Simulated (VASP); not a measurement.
CdTe in the rock-salt structure (space group Fm-3m): computed properties

At ambient pressure CdTe is a semiconductor with the zinc-blende structure. Rock salt is a high-pressure phase, relaxed here at zero pressure.

Level of theory: r2SCAN+rVV10, VASP's PBE PAW potentials (set 64) (plane waves; VASP).

- space group: Fm-3m (225)
- cell: a = b = c = 6.0462 Å, α = β = γ = 90.00°
- volume per atom: 27.63 Å³/atom
- band gap (over mesh and band path): none (metal, semimetal or under 0.01 eV)
- density: 7.21 g/cm³

```xyz
2
Lattice="0.0000 3.0231 3.0231 3.0231 0.0000 3.0231 3.0231 3.0231 0.0000" Properties=species:S:1:pos:R:3 pbc="T T T"
Cd     0.0000     0.0000     0.0000
Te     3.0231     3.0231     3.0231
```

Unless said otherwise, spin-orbit coupling is left out, though it shifts the bands of the heavy elements here.

The structure comes from a measured CdTe entry (Fm-3m) of the Crystallography Open Database, whose conditions weren't checked. It was relaxed first, which changed the volume by -16 %. So large a change makes the entry's rock-salt assignment doubtful: its cell length is close to that of zinc-blende CdTe. Symmetry was kept, so distortions that lower it aren't found.
